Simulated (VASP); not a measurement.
Consider the following.

```
CELL_PARAMETERS angstrom
      3.91047     0.00000    -0.00978
      0.00000     3.91047     0.00000
     -0.00978     0.00000     3.91047
ATOMIC_POSITIONS crystal
  Tl 0.00000 0.00000 0.00000
  Br 0.50000 0.50000 0.50000
```

The numbers are results of PBEsol GGA, VASP's PBE PAW potentials (set 64) (plane waves; VASP), not measurements. Numerical set-up: 480 eV cut-off, 6×6×6 Γ-centred mesh, Gaussian smearing of 0.050 eV, potentials Tl_d Br.

Predict the energy per atom (σ→0).

```yaml
energy per atom (σ→0): -3.015 eV/atom
```

The compound is TlBr in the CsCl type structure. This cell was strained or had an atom moved on purpose.
